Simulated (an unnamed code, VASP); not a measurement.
# Cross-check of Te2Mo between VASP and the unnamed code, part 2 of 2

Wanted: the spread between two codes on one cell, functional and k mesh. The cell is taken from a series of runs on this material, whose earlier steps may have relaxed, scaled, displaced or heated it; both programs get it as it stands.

VASP 6.6.1 and the unnamed code.

So far: The structure; the unnamed code: zone-centre phonons, PBEsol.

**3. VASP: zone-centre phonons, PBEsol**

Level of this step: PBEsol, no spin polarisation; plane waves and PAW (Mo_sv, Te) (VASP).

The same cell, functional, mesh and smearing now go to VASP, with its own data sets.

Lines of VASP's logs that name or quote its potential files are left out.

INCAR

```
SYSTEM = Te2Mo
PREC = Accurate
ENCUT = 500
EDIFF = 1E-08
NELM = 120
ISMEAR = 1
SIGMA = 0.2
LREAL = .FALSE.
ALGO = Normal
GGA = PS
NBANDS = 19
LASPH = .TRUE.
LORBIT = 11
LWAVE = .FALSE.
LCHARG = .FALSE.
ISIF = 2
IBRION = 8
GGA_COMPAT = .FALSE.
NELMDL = -8
KPAR = 2
```

POSCAR

```
Te2Mo
1.0
    3.4296028271      0.0000000000      0.0000000000
   -1.7148014135      2.9404219414      0.0000000000
    0.0000000000      0.0000000000     30.4240000000
Mo Te
1 2
Direct
    0.0000000000      0.0000000000      0.3286878780
    0.3343995224      0.6687990447      0.3902320432
    0.6656004776      0.3312009553      0.2671437128
```

KPOINTS

```
Automatic mesh
0
Gamma
15 15 1
0 0 0
```

The projector-augmented-wave data sets are Mo_sv and Te (PBE family, release 64).

Started as:

```sh
$ mpirun -np 2 vasp_std
```

Numbers of over 12 decimals in the logs are rounded to 6 here.

Output:

```text
[banner, memory and clock lines left out]
running    2 mpi-ranks, on    1 nodes
 distrk:  each k-point on    1 cores,    2 groups
 distr:  one band on    1 cores,    1 groups

 POSCAR found type information on POSCAR MoTe
 POSCAR found :  2 types and       3 ions
|                                                                             |
|               ----> ADVICE to this user running VASP <----                  |
|                                                                             |
|     You enforced a specific xc type in the INCAR file but a different       |
|     [... a line on the potential file left out ...]
|     I HOPE YOU KNOW WHAT YOU ARE DOING!                                     |
|                                                                             |

 LDA part: xc-table for (Slater+PW92), standard interpolation
 POSCAR, INCAR and KPOINTS ok, starting setup
 FFT: planning ... GRIDC
 FFT: planning ... GRID_SOFT
 FFT: planning ... GRID
 WAVECAR not read
 entering main loop
       N       E                     dE             d eps       ncg     rms          rms(c)
DAV:   1     0.130120889420E+03    0.13012E+03   -0.12023E+04  3456   0.969E+02
DAV:   2    -0.901692506398E+01   -0.13914E+03   -0.13651E+03  3339   0.194E+02
DAV:   3    -0.196362051113E+02   -0.10619E+02   -0.10488E+02  3513   0.467E+01
DAV:   4    -0.198513230459E+02   -0.21512E+00   -0.21448E+00  3637   0.676E+00
DAV:   5    -0.198537491691E+02   -0.24261E-02   -0.24250E-02  3404   0.784E-01
DAV:   6    -0.198538049022E+02   -0.55733E-04   -0.55732E-04  3680   0.979E-02
DAV:   7    -0.198538056829E+02   -0.78072E-06   -0.78053E-06  3369   0.114E-02
DAV:   8    -0.198538057060E+02   -0.23117E-07   -0.22681E-07  3704   0.151E-03    0.166E+01
DAV:   9    -0.193648279278E+02    0.48898E+00   -0.37921E+00  2564   0.115E+01    0.617E+00
DAV:  10    -0.194073123521E+02   -0.42484E-01   -0.47815E+00  2613   0.966E+00    0.443E+00
DAV:  11    -0.191090977876E+02    0.29821E+00   -0.16930E+00  2541   0.627E+00    0.152E+00
DAV:  12    -0.191143418427E+02   -0.52441E-02   -0.97549E-02  2937   0.165E+00    0.955E-01
DAV:  13    -0.191063986591E+02    0.79432E-02   -0.51565E-02  2668   0.132E+00    0.197E-01
DAV:  14    -0.191063109477E+02    0.87711E-04   -0.15720E-03  2875   0.241E-01    0.122E-01
[...]
DAV:  25    -0.191070742185E+02   -0.27510E-05   -0.47030E-08  2619   0.539E-04    0.878E-04
DAV:  26    -0.191070757130E+02   -0.14945E-05   -0.16396E-08  2370   0.545E-04    0.431E-04
DAV:  27    -0.191070765771E+02   -0.86411E-06   -0.14187E-08  2546   0.571E-04    0.470E-04
DAV:  28    -0.191070767565E+02   -0.17946E-06    0.15973E-09  2153   0.150E-04    0.181E-04
DAV:  29    -0.191070768466E+02   -0.90103E-07    0.17272E-09  2014   0.135E-04    0.501E-05
DAV:  30    -0.191070768712E+02   -0.24539E-07    0.25996E-09  1907   0.554E-05    0.332E-05
DAV:  31    -0.191070768827E+02   -0.11516E-07    0.26945E-09  1774   0.248E-05    0.104E-05
DAV:  32    -0.191070768842E+02   -0.14829E-08    0.27546E-09  1645   0.118E-05
   1 F= -.19107077E+02 E0= -.19108768E+02  d E =0.507209E-02
 Linear response reoptimize wavefunctions to high precision
DAV:   1    -0.191070768851E+02   -0.90677E-09    0.27593E-09  1818   0.790E-06
DAV:   2    -0.191070768851E+02   -0.20009E-10    0.27661E-09  1562   0.268E-06
DAV:   3    -0.191070768851E+02   -0.36380E-11    0.27727E-09  1450   0.139E-06
 Linear response DOF=           6
 Linear response progress:
  Degree of freedom:   1/  6
       N       E                     dE             d eps       ncg     rms          rms(c)
RMM:   1    -0.778255625086E+00   -0.77826E+00    0.41732E+00  2607   0.212E+01
RMM:   2    -0.576253810265E+00    0.20200E+00   -0.30928E-01  3680   0.380E+00    0.113E-01
RMM:   3    -0.576906784227E+00   -0.65297E-03   -0.54302E-03  4781   0.501E-01    0.580E-02
RMM:   4    -0.576273542993E+00    0.63324E-03   -0.44737E-04  5345   0.135E-01    0.234E-02
RMM:   5    -0.576093417106E+00    0.18013E-03   -0.72871E-05  5451   0.451E-02    0.452E-03
RMM:   6    -0.576137098105E+00   -0.43681E-04   -0.15237E-05  5246   0.161E-02    0.231E-03
RMM:   7    -0.576147951238E+00   -0.10853E-04   -0.72913E-07  5321   0.713E-03    0.123E-03
RMM:   8    -0.576166184094E+00   -0.18233E-04   -0.19064E-06  4982   0.392E-03    0.586E-04
RMM:   9    -0.576168482272E+00   -0.22982E-05   -0.77412E-08  5289   0.181E-03    0.692E-05
RMM:  10    -0.576168552893E+00   -0.70621E-07   -0.30498E-07  5883   0.934E-04    0.853E-05
RMM:  11    -0.576169106041E+00   -0.55315E-06   -0.25109E-07  5572   0.522E-04    0.536E-05
RMM:  12    -0.576170062336E+00   -0.95629E-06    0.14602E-07  5267   0.348E-04    0.163E-05
RMM:  13    -0.576170364060E+00   -0.30172E-06   -0.22463E-08  5805   0.194E-04    0.557E-06
RMM:  14    -0.576170503102E+00   -0.13904E-06   -0.41334E-08  5779   0.111E-04    0.223E-06
RMM:  15    -0.576170601647E+00   -0.98545E-07   -0.12871E-08  5689   0.686E-05    0.689E-07
RMM:  16    -0.576170622472E+00   -0.20825E-07   -0.11014E-08  5933   0.415E-05    0.108E-06
RMM:  17    -0.576170685608E+00   -0.63135E-07    0.63087E-09  5290   0.290E-05    0.756E-07
RMM:  18    -0.576170672334E+00    0.13274E-07   -0.35678E-09  4397   0.175E-05    0.639E-07
RMM:  19    -0.576170675512E+00   -0.31778E-08   -0.26040E-09  3287   0.116E-05    0.872E-07
[...]
RMM:  19    -0.574615551418E+00   -0.17225E-07   -0.27530E-09  4812   0.112E-05    0.589E-07
RMM:  20    -0.574615545258E+00    0.61603E-08   -0.26914E-09  3021   0.772E-06    0.233E-07
 first order change of Fermi-energy   0.23979E-02
 force on displaced ion       1 direction 2 :  -0.000  -8.600  -0.102
 Linear response progress:
  Degree of freedom:   3/  6
       N       E                     dE             d eps       ncg     rms          rms(c)
RMM:   1    -0.924123331996E+00   -0.92412E+00    0.47661E+00  2500   0.218E+01
RMM:   2    -0.730065294707E+00    0.19406E+00   -0.32145E-01  3723   0.368E+00    0.142E-01
RMM:   3    -0.730169132211E+00   -0.10384E-03   -0.55032E-03  4659   0.504E-01    0.807E-02
RMM:   4    -0.729445466561E+00    0.72367E-03   -0.49135E-04  5335   0.141E-01    0.461E-02
RMM:   5    -0.729125949283E+00    0.31952E-03   -0.71926E-05  4911   0.485E-02    0.175E-02
RMM:   6    -0.729105643845E+00    0.20305E-04   -0.20402E-05  5467   0.186E-02    0.473E-03
RMM:   7    -0.729129863757E+00   -0.24220E-04   -0.59412E-06  4880   0.778E-03    0.389E-03
RMM:   8    -0.729132566304E+00   -0.27025E-05    0.16954E-06  5507   0.280E-03    0.356E-03
RMM:   9    -0.729131808984E+00    0.75732E-06    0.91331E-07  5688   0.118E-03    0.406E-03
 first order change of Fermi-energy   0.23055E-02
 force on displaced ion       1 direction 3 :  -0.000  -0.101 -16.226
 Linear response progress:
  Degree of freedom:   4/  6
       N       E                     dE             d eps       ncg     rms          rms(c)
RMM:   1    -0.390488823975E-01   -0.39049E-01   -0.14796E-02 10584   0.916E-01
RMM:   2    -0.356167478030E-01    0.34321E-02   -0.39653E-03  7310   0.299E-01    0.686E-02
RMM:   3    -0.356748237443E-01   -0.58076E-04   -0.27715E-04  7347   0.730E-02    0.388E-02
RMM:   4    -0.356802417471E-01   -0.54180E-05   -0.20459E-05  7594   0.228E-02    0.239E-02
RMM:   5    -0.356897107127E-01   -0.94690E-05   -0.70233E-06  7200   0.154E-02    0.262E-03
RMM:   6    -0.356838431928E-01    0.58675E-05   -0.36344E-07  7823   0.395E-03    0.848E-04
RMM:   7    -0.356812639559E-01    0.25792E-05    0.50868E-08  7461   0.110E-03    0.604E-04
RMM:   8    -0.356808020862E-01    0.46187E-06   -0.46406E-08  7332   0.486E-04    0.457E-04
RMM:   9    -0.356805522352E-01    0.24985E-06   -0.13019E-08  7588   0.220E-04    0.684E-05
RMM:  10    -0.356805359105E-01    0.16325E-07   -0.47143E-09  8304   0.661E-05    0.325E-05
RMM:  11    -0.356805299431E-01    0.59673E-08   -0.68808E-10  7636   0.174E-05    0.887E-06
 first order change of Fermi-energy  -0.25574E-03
 force on displaced ion       2 direction 1 :  -5.069   0.002   0.001
 Linear response progress:
  Degree of freedom:   5/  6
       N       E                     dE             d eps       ncg     rms          rms(c)
RMM:   1    -0.388178714578E-01   -0.38818E-01   -0.16192E-02  6017   0.912E-01
RMM:   2    -0.353201485787E-01    0.34977E-02   -0.39549E-03  4122   0.296E-01    0.683E-02
RMM:   3    -0.353753035145E-01   -0.55155E-04   -0.27266E-04  4124   0.719E-02    0.385E-02
RMM:   4    -0.353802351535E-01   -0.49316E-05   -0.19584E-05  4281   0.227E-02    0.238E-02
RMM:   5    -0.353889546416E-01   -0.87195E-05   -0.46847E-06  4021   0.157E-02    0.460E-03
RMM:   6    -0.353870004412E-01    0.19542E-05   -0.15367E-06  4014   0.597E-03    0.189E-03
RMM:   7    -0.353818119663E-01    0.51885E-05   -0.20621E-07  4377   0.232E-03    0.547E-04
RMM:   8    -0.353805283381E-01    0.12836E-05   -0.45780E-08  4514   0.538E-04    0.406E-04
RMM:   9    -0.353803309189E-01    0.19742E-06    0.15019E-08  4252   0.202E-04    0.920E-05
RMM:  10    -0.353802761334E-01    0.54785E-07    0.34879E-10  4676   0.659E-05    0.327E-05
RMM:  11    -0.353802605597E-01    0.15574E-07    0.53344E-09  4319   0.191E-05    0.724E-06
RMM:  12    -0.353802651505E-01   -0.45908E-08    0.11595E-09  4316   0.985E-06    0.205E-06
 first order change of Fermi-energy  -0.11796E-01
 force on displaced ion       2 direction 2 :  -0.000  -5.135  -0.054
 Linear response progress:
  Degree of freedom:   6/  6
       N       E                     dE             d eps       ncg     rms          rms(c)
RMM:   1    -0.945295418636E-01   -0.94530E-01    0.20590E-02  6000   0.113E+00
RMM:   2    -0.896467891832E-01    0.48828E-02   -0.64029E-03  4192   0.368E-01    0.197E-01
RMM:   3    -0.895965581247E-01    0.50231E-04   -0.10109E-03  3811   0.174E-01    0.181E-01
RMM:   4    -0.895362562031E-01    0.60302E-04   -0.21996E-04  3814   0.847E-02    0.111E-01
RMM:   5    -0.895871140395E-01   -0.50858E-04   -0.12523E-04  3817   0.638E-02    0.937E-02
RMM:   6    -0.895639595960E-01    0.23154E-04   -0.90786E-05  3803   0.572E-02    0.862E-03
RMM:   7    -0.895655001682E-01   -0.15406E-05   -0.87147E-06  4370   0.151E-02    0.820E-03
RMM:   8    -0.895638299755E-01    0.16702E-05   -0.80799E-07  4102   0.429E-03    0.302E-03
RMM:   9    -0.895648277085E-01   -0.99773E-06   -0.22437E-07  4343   0.130E-03    0.272E-03
RMM:  10    -0.895685981895E-01   -0.37705E-05   -0.19237E-07  3905   0.128E-03    0.113E-03
RMM:  11    -0.895684032975E-01    0.19489E-06   -0.13206E-07  4070   0.367E-04    0.310E-04
RMM:  12    -0.895696862374E-01   -0.12829E-05   -0.17598E-07  4462   0.326E-04    0.980E-05
RMM:  13    -0.895709358666E-01   -0.12496E-05   -0.11909E-07  4185   0.263E-04    0.349E-04
RMM:  14    -0.895713708675E-01   -0.43500E-06   -0.13241E-07  4446   0.210E-04    0.418E-05
RMM:  15    -0.895715433935E-01   -0.17253E-06   -0.18727E-07  4468   0.110E-04    0.592E-05
RMM:  16    -0.895715491088E-01   -0.57153E-08   -0.17921E-07  4758   0.814E-05    0.964E-05
RMM:  17    -0.895715420703E-01    0.70385E-08   -0.20337E-07  4498   0.606E-05    0.771E-06
RMM:  18    -0.895715547099E-01   -0.12640E-07   -0.16530E-07  4612   0.257E-05    0.148E-05
RMM:  19    -0.895715653944E-01   -0.10685E-07   -0.16843E-07  4425   0.208E-05    0.580E-06
RMM:  20    -0.895715716726E-01   -0.62782E-08   -0.16762E-07  3942   0.865E-06    0.135E-06
RMM:  21    -0.895715730716E-01   -0.13990E-08   -0.17362E-07  3752   0.638E-06    0.284E-06
RMM:  22    -0.895715738842E-01   -0.81254E-09   -0.16780E-07  3204   0.359E-06    0.330E-07
RMM:  23    -0.895715735723E-01    0.31191E-09   -0.16838E-07  3042   0.306E-06    0.222E-07
RMM:  24    -0.895715735914E-01   -0.19155E-10   -0.17029E-07  2666   0.271E-06    0.514E-08
 first order change of Fermi-energy  -0.20610E+00
 force on displaced ion       2 direction 3 :  -0.000  -0.057 -10.370
 Linear response finished
```

From OUTCAR (step 3):

```text
ion  position               nearest neighbor table
   1  0.000  0.000  0.329-   3 2.72   2 2.72   3 2.72   2 2.72   3 2.72   2 2.72
   2  0.334  0.669  0.390-   1 2.72   1 2.72   1 2.72
   3  0.666  0.331  0.267-   1 2.72   1 2.72   1 2.72

  LATTYP: Found a base centered orthorhombic cell.
 ALAT       =     3.4296028271
 B/A-ratio  =     1.7147302995
 C/A-ratio  =     8.8709980525

 Subroutine GETGRP returns: Found  4 space group operations
 (whereof  2 operations were pure point group operations)

The static configuration has the point symmetry C_1h.
 The point group associated with its full space group is C_2h.

 Found     64 irreducible k-points:

   k-points           NKPTS =     64   k-points in BZ     NKDIM =     64   number of bands    NBANDS=     19

   dimension x,y,z NGX =    28 NGY =   28 NGZ =  224
   dimension x,y,z NGXF=    56 NGYF=   56 NGZF=  448

   ENCUT  =  500.0 eV  36.75 Ry    6.06 a.u.   6.25  6.21 55.47*2*pi/ulx,y,z

   NELECT =      26.0000    total number of electrons

 k-points in reciprocal lattice and weights: Automatic mesh
   0.00000000  0.00000000  0.00000000       0.004
   0.06666667  0.00000000  0.00000000       0.018
   0.13333333  0.00000000  0.00000000       0.018
   0.20000000  0.00000000  0.00000000       0.018
   0.26666667  0.00000000  0.00000000       0.018
   0.33333333  0.00000000  0.00000000       0.018
   0.40000000  0.00000000  0.00000000       0.018
   0.46666667 -0.00000000  0.00000000       0.018
   0.00000000  0.06666667  0.00000000       0.009
[...]
0.00000000  0.46666667  0.00000000       0.009
   0.06666667  0.46666667  0.00000000       0.009

 average (electrostatic) potential at core
       1 -82.8775       2 -95.7167       3 -95.7167

  Total        0.0402111      0.7029195      0.0933577      0.0000000     -0.0008422     -0.0000000
  in kB        0.2099843      3.6706786      0.4875181      0.0000000     -0.0043980     -0.0000000
  external PRESSURE =       1.4560603 kB  Pullay stress =       0.0000000 kB

  energy-cutoff  :      500.00
  volume of cell :      306.81
      direct lattice vectors                 reciprocal lattice vectors
     3.429602827  0.000000000  0.000000000     0.291578953  0.170043623  0.000000000
    -1.714801414  2.940421941  0.000000000     0.000000000  0.340087246  0.000000000
     0.000000000  0.000000000 30.424000000     0.000000000  0.000000000  0.032868788

 POSITION                                       TOTAL-FORCE (eV/Angst)
 -----------------------------------------------------------------------------------
      0.00000      0.00000     10.00000        -0.000000      0.000000     -0.000000
      0.00000      1.96655     11.87242        -0.000000     -0.000233      0.027143
      1.71480      0.97387      8.12758         0.000000      0.000233     -0.027143
 -----------------------------------------------------------------------------------
    total drift:                               -0.000000      0.000000      0.000048

 Eigenvectors and eigenvalues of the dynamical matrix
 ----------------------------------------------------

   1 f  =    7.537281 THz    47.358133 2PiTHz  251.416632 cm-1    31.171676 meV
             X         Y         Z           dx          dy          dz
      0.000000  0.000000 10.000000    -0.000000   -0.011186   -0.852947
      0.000000  1.966551 11.872420     0.000000    0.004669    0.368993
      1.714801  0.973871  8.127580     0.000000    0.004669    0.368993

   2 f  =    5.489500 THz    34.491546 2PiTHz  183.110013 cm-1    22.702738 meV
             X         Y         Z           dx          dy          dz
      0.000000  0.000000 10.000000    -0.000000   -0.852494    0.011037
      0.000000  1.966551 11.872420     0.000000    0.369517   -0.004840
      1.714801  0.973871  8.127580     0.000000    0.369517   -0.004840

   3 f  =    5.428078 THz    34.105621 2PiTHz  181.061196 cm-1    22.448717 meV
             X         Y         Z           dx          dy          dz
      0.000000  0.000000 10.000000     0.852654   -0.000000    0.000000
      0.000000  1.966551 11.872420    -0.369446    0.000000   -0.000000
      1.714801  0.973871  8.127580    -0.369446    0.000000   -0.000000

   4 f  =    4.924964 THz    30.944459 2PiTHz  164.279101 cm-1    20.368003 meV
             X         Y         Z           dx          dy          dz
      0.000000  0.000000 10.000000    -0.000000    0.000000    0.000000
      0.000000  1.966551 11.872420     0.000000    0.006901    0.707073
      1.714801  0.973871  8.127580    -0.000000   -0.006901   -0.707073

   5 f  =    3.381980 THz    21.249609 2PiTHz  112.810720 cm-1    13.986740 meV
             X         Y         Z           dx          dy          dz
      0.000000  0.000000 10.000000    -0.000000    0.000000   -0.000000
      0.000000  1.966551 11.872420     0.000000    0.707073   -0.006901
      1.714801  0.973871  8.127580    -0.000000   -0.707073    0.006901

   6 f  =    3.372393 THz    21.189369 2PiTHz  112.490916 cm-1    13.947090 meV
             X         Y         Z           dx          dy          dz
      0.000000  0.000000 10.000000     0.000000   -0.000000    0.000000
      0.000000  1.966551 11.872420     0.707107   -0.000000    0.000000
      1.714801  0.973871  8.127580    -0.707107    0.000000   -0.000000

   7 f/i=    0.000477 THz     0.003000 2PiTHz    0.015926 cm-1     0.001975 meV
             X         Y         Z           dx          dy          dz
      0.000000  0.000000 10.000000     0.000000    0.509512   -0.116386
      0.000000  1.966551 11.872420     0.000000    0.587715   -0.134230
      1.714801  0.973871  8.127580     0.000000    0.587715   -0.134230

   8 f/i=    0.001484 THz     0.009325 2PiTHz    0.049507 cm-1     0.006138 meV
             X         Y         Z           dx          dy          dz
      0.000000  0.000000 10.000000     0.522476   -0.000000    0.000000
      0.000000  1.966551 11.872420     0.602918   -0.000000    0.000000
      1.714801  0.973871  8.127580     0.602918   -0.000000    0.000000

   9 f/i=    0.007528 THz     0.047301 2PiTHz    0.251116 cm-1     0.031134 meV
             X         Y         Z           dx          dy          dz
      0.000000  0.000000 10.000000     0.000000   -0.116305   -0.508737
      0.000000  1.966551 11.872420     0.000000   -0.134265   -0.588050
      1.714801  0.973871  8.127580     0.000000   -0.134265   -0.588050

 ELASTIC MODULI CONTR FROM IONIC RELAXATION (kBar)
 Direction    XX          YY          ZZ          XY          YZ          ZX
 --------------------------------------------------------------------------------
 XX        -100.3947    -54.4245   -190.1068     -0.0000     67.5874      0.0000
 YY         -54.4245    -98.5736   -187.3741     -0.0000    -70.4810     -0.0000
 ZZ        -190.1068   -187.3741   -462.9131     -0.0000     -2.7831     -0.0000
 XY          -0.0000     -0.0000     -0.0000    -22.1358     -0.0000     62.6500
 YZ          67.5874    -70.4810     -2.7831     -0.0000   -211.6340     -0.0000
 ZX           0.0000     -0.0000     -0.0000     62.6500     -0.0000   -177.3162
 --------------------------------------------------------------------------------
```

**4. Comparison**

Known differences besides the potentials themselves: the unnamed code cuts the interaction across the vacuum, VASP repeats the sheet without a dipole correction; the data sets hold 46 valence electrons in the unnamed code (on its PAW soft_1 files) and 26 in VASP; the cutoff is 420 eV in the unnamed code and 500 eV in VASP; the unnamed code makes its cores anew for this functional, VASP keeps those of its PBE data sets. Total energies have different zeros and are not compared.

Both answers:

```csv
quantity,unnamed code,VASP,difference
optical mode 1 (cm⁻¹),112.4,112.5,-0.08 %
optical mode 2 (cm⁻¹),112.8,112.8,+0.03 %
optical mode 3 (cm⁻¹),163.8,164.3,-0.30 %
optical mode 4 (cm⁻¹),180.9,181.1,-0.08 %
optical mode 5 (cm⁻¹),183.1,183.1,-0.01 %
optical mode 6 (cm⁻¹),248.4,251.4,-1.19 %
```

Modes are paired by rising frequency, not by their patterns, so a pair may set unlike modes beside each other; they are those without the splitting of longitudinal modes. Where the cell holds vacuum, a pressure given here is an average over it and none of the material.

**5. Results**

- r.m.s. difference of the optical zone-centre modes, each program's sorted by frequency (zone-centre phonons, PBEsol): 1.2 cm⁻¹
- difference in optical mode 6 (zone-centre phonons, PBEsol): -1.2 %

The r.m.s. difference of the optical zone-centre modes, each program's sorted by frequency is 1.2 cm⁻¹ (zone-centre phonons, PBEsol). The data sets hold unlike numbers of valence electrons (46 in the unnamed code and 26 in VASP), so part of the differences may come from the potentials. Among the rows given in per cent, the largest difference of the zone-centre phonons, PBEsol pair is in optical mode 6, -1.2 %. Such differences can come from data sets, numerical settings and the points named under the comparisons, not from the functional's error against experiment.

[Lines on the potential files, build, host, timing and source positions are cut from VASP's logs without a mark.]

[Logs are printed without paths, hosts, clocks, repeated set-up lines and the standing remarks that a program may print on its own settings, such as how far it seeks lower states.]

[Hosts, paths, dates, database ids (printed as entryN), source tags and the programs' standing remarks are cut or masked in the printed files.]

[VASP runs that did not converge can be left out without a line of their own.]
